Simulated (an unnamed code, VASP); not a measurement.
# Cross-check of PtSeS between VASP and the unnamed code, part 2 of 2

One calculation is typed for both programs; each brings its own data sets. How far apart do they land? Of the first pair: The structure shown is the start of the unnamed-code relaxation below; VASP solves that cell, so the two are compared at the walk's first step.

VASP 6.6.1 and the unnamed code.

So far. Step 3 (VASP: single point, PBEsol, start cell, pair 1): The run ends at a pressure of -3.18 GPa, with forces up to 3.0 eV/Å. Step 6 (VASP: single point, PBEsol, relaxed cell, pair 2): The run ends at a pressure of -0.02 GPa, with forces up to 0.024 eV/Å.

### 7. Differences

What differs besides the data sets and the points named for the pairs above, as far as they apply: the data sets hold 40 valence electrons in the unnamed code (on its PAW soft_1 files) and 22 in VASP. Total energies have different zeros and are not compared.

Compared:

```
              quantity  unnamed  VASP  difference
gap on the k mesh (eV)   1.692  1.697      -0.005
```

The largest component of a force difference here is 24 meV/Å. A gap on the mesh is an upper bound, since the band edges may lie between its points; neither run holds spin-orbit coupling, which can move the band edges of a compound of Pt. Where the cell holds vacuum, a pressure given here is an average over it and none of the material.

### 8. The unnamed code: relaxation, PBEsol

This run makes the geometry at which the two programs are then compared.

The structure compared here is the end of the unnamed-code relaxation.

Input file input.yaml:

```yaml
crystal:
  lattice:
    - [3.6160635727, 0.0, 0.0]
    - [-1.8080317863, 3.1316029157, 0.0]
    - [0.0, 0.0, 30.0]
  atoms:
    - { symbol: Pt, position: [0.0, 0.0, 0.3337084217] }
    - { symbol: S, position: [0.3333333333, 0.6666666667, 0.3734376952] }
    - { symbol: Se, position: [0.6666666667, 0.3333333333, 0.2895205498] }
  periodic: [true, true, false]
kpoints:
  mp_grid: { grid: [9, 9, 1] }
hamiltonian:
  xc: pbesol
  pseudopotentials: { kind: paw, paw: { folder: soft_1 }, xc_functional: pbe }
scf:
  occupations: { method: fixed }
output:
  forces: true
  stress: true
  eigenvalues: true
  write_density: true
  write_potential: true
  elf: true
  volumetric_format: npy
relax:
  adjacent_minimum: "off"
  f_tol: 0.001
  max_steps: 60
  cell: { stress_2d_tol: 0.002 }
```

On the command line:

```sh
> dft run input.yaml --threads 4 --pin off --max-ram 16384MiB --backend cpu --events-out ev --progress --plain --runs-dir out
```

Numbers of over 12 decimals in the logs are rounded to 6 here.

Output:

```text
[...]
Crystal: 3 atoms, lattice volume = 339.722 Å³
Basis set: ecut = 420 eV, 6569 PW (Γ), exchange–correlation on 50×50×432 points (8 copies of the dense FFT grid, shifted against one another)
Bands: 24, of which v1, the nominal top of the filled ones, is band 20 counted from 1 (19 counted from 0)
Symmetry: 6 space group operations
[...]
k-points: 12 of 81 (time reversal used)
[...]
--- Relaxed structure (2 steps of the walk, 2 accepted, 1 SCFs on fresh bases) ---
[...]
cell:  # Å, volume = 339.7069 Å³
    - [3.615982, -2.886696136640593e-11, 0]
    - [-1.807991, 3.131532, 0]
    - [0, 0, 30.0]
  atoms:
    - { symbol: Pt, position: [0, 0, 0.333708] }
    - { symbol: S, position: [0.333333, 0.666667, 0.373438] }
    - { symbol: Se, position: [0.666667, 0.333333, 0.289521] }
[key lines of the parts left out:]
SCF converged after 11 iterations
Free energy (F): -18695.600418 eV
Fermi energy:    -5.976648 eV
P = ½ c Tr σ = 0.0004 N/m
```

Wall time 9.7 s (4 threads of Arm Neoverse V2, shared host); peak memory 0.65 GiB.

### 9. VASP: single point, PBEsol, relaxed cell, pair 3

The same cell, functional and mesh now go to VASP, with its own data sets.

Input file INCAR:

```
SYSTEM = PtSeS
PREC = Accurate
ENCUT = 400
EDIFF = 1E-06
NELM = 120
ISMEAR = 0
SIGMA = 0.01
LREAL = .FALSE.
ALGO = Normal
GGA = PS
NBANDS = 17
LASPH = .TRUE.
LORBIT = 11
LWAVE = .FALSE.
LCHARG = .FALSE.
ISIF = 2
LDIPOL = .TRUE.
IDIPOL = 3
DIPOL = 0.5 0.5 0.332
LVHAR = .TRUE.
GGA_COMPAT = .FALSE.
EFERMI = MIDGAP
NELMDL = -8
KPAR = 2
```

Input file POSCAR:

```
PtSeS
1.0
    3.6159816608      0.0000000000      0.0000000000
   -1.8079908304      3.1315319779      0.0000000000
    0.0000000000      0.0000000000     30.0000000000
Pt S Se
1 1 1
Direct
    0.0000000000      0.0000000000      0.3337077717
    0.3333333333      0.6666666667      0.3734375120
    0.6666666667      0.3333333333      0.2895213830
```

Input file KPOINTS:

```
Automatic mesh
0
Gamma
9 9 1
0 0 0
```

The projector-augmented-wave data sets are Pt, S and Se (PBE family, release 64).

On the command line:

```sh
> mpirun -np 2 vasp_std
```

Output:

```text
[... set-up lines as in an earlier step ...]
 entering main loop
       N       E                     dE             d eps       ncg     rms          rms(c)
DAV:   1     0.165060641685E+03    0.16506E+03   -0.60931E+03   408   0.742E+02
DAV:   2     0.375403003493E+00   -0.16469E+03   -0.15676E+03   700   0.155E+02
DAV:   3    -0.172161997745E+02   -0.17592E+02   -0.17505E+02   522   0.660E+01
DAV:   4    -0.174672346793E+02   -0.25103E+00   -0.25058E+00   575   0.966E+00
[...]
DAV:  23    -0.163062712711E+02   -0.18917E-05   -0.45315E-08   454   0.766E-04    0.605E-04
DAV:  24    -0.163062736588E+02   -0.23877E-05   -0.92376E-08   409   0.106E-03    0.900E-04
DAV:  25    -0.163062740792E+02   -0.42040E-06   -0.10780E-08   486   0.571E-04
   1 F= -.16306274E+02 E0= -.16306274E+02  d E =0.000000E+00
```

From OUTCAR (step 9):

```text
  Total       -0.0454492     -0.0454492     -0.0295995      0.0000000      0.0000000     -0.0000000
  in kB       -0.2143545     -0.2143545     -0.1396019      0.0000000      0.0000000     -0.0000000
  external PRESSURE =      -0.1894370 kB  Pullay stress =       0.0000000 kB

 POSITION                                       TOTAL-FORCE (eV/Angst)
 -----------------------------------------------------------------------------------
      0.00000      0.00000     10.01123        -0.000000     -0.000000      0.024122
     -0.00000      2.08769     11.20313         0.000000     -0.000000     -0.014448
      1.80799      1.04384      8.68564        -0.000000      0.000000     -0.009674
 -----------------------------------------------------------------------------------
    total drift:                               -0.000000     -0.000000     -0.000632

  FREE ENERGIE OF THE ION-ELECTRON SYSTEM (eV)
  ---------------------------------------------------
  free  energy   TOTEN  =       -16.3062740792 eV

  energy  without entropy=      -16.3062740792  energy(sigma->0) =      -16.30627408

[... 3 further parts left out ...]
[key lines of the parts left out:]
E-fermi :  -3.2405
```

The run ends at a pressure of -0.02 GPa, with forces up to 0.024 eV/Å.

### 10. Differences

What differs besides the data sets and the points named for the pairs above, as far as they apply: fixed occupations in the unnamed code, narrow Gaussian smearing in VASP; the data sets hold 40 valence electrons in the unnamed code (on its PAW soft_1 files) and 22 in VASP; the cutoff is 420 eV in the unnamed code and 400 eV in VASP. Total energies have different zeros and are not compared.

The two programs side by side:

```
              quantity  unnamed  VASP  difference
gap on the k mesh (eV)   1.515  1.518      -0.003
```

The largest component of a force difference here is 24 meV/Å. A gap on the mesh is an upper bound, since the band edges may lie between its points; neither run holds spin-orbit coupling, which can move the band edges of a compound of Pt. Where the cell holds vacuum, a pressure given here is an average over it and none of the material.

### 11. Results

```json
{"r.m.s. force difference (single point, PBEsol, start cell, pair 1)": "0.39 % of the r.m.s. force", "difference in gap on the k mesh (single point, PBEsol, relaxed cell, pair 2)": "-0.0048 eV", "r.m.s. force difference (single point, PBEsol, relaxed cell, pair 2)": "9.8 meV/Å", "difference in gap on the k mesh (single point, PBEsol, relaxed cell, pair 3)": "-0.0034 eV", "r.m.s. force difference (single point, PBEsol, relaxed cell, pair 3)": "9.8 meV/Å"}
```

The r.m.s. force difference is 9.8 meV/Å (single point, PBEsol, relaxed cell, pair 3), within the 12 meV/Å picked in this series as the mark of a large difference. The data sets hold unlike numbers of valence electrons (40 in the unnamed code and 22 in VASP), so part of the differences may come from the potentials. 2 further pairs of this series are not shown here. How closely two codes agree says nothing of how well the functional describes the real material.

[Lines on the potential files, build, host, timing and source positions are cut from VASP's logs without a mark.]

[Logs are printed without paths, hosts, clocks, repeated set-up lines and the standing remarks that a program may print on its own settings, such as how far it seeks lower states.]

[Hosts, paths, dates, database ids (printed as entryN), source tags and the programs' standing remarks are cut or masked in the printed files.]

[VASP runs that did not converge can be left out without a line of their own.]
